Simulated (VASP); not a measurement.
Level of theory: PBEsol GGA, VASP's PBE PAW potentials (set 64) (plane waves; VASP).

Gaps are without spin-orbit coupling.

| Property | Result |
|---|---|
| volume per atom | 11.66 Å³/atom |
| band gap (over mesh and band path) | 3.58 eV |
| smallest direct gap (over mesh and band path) | 3.66 eV |

Which relaxed crystal gives these values?
(A) Li3N, P6/mmm (191)
(B) CsBr, Pm-3m (221)
(C) ZrO2, P2_1/c (14)
(D) CsCl, Pm-3m (221)

C, ZrO2, P2_1/c (14)
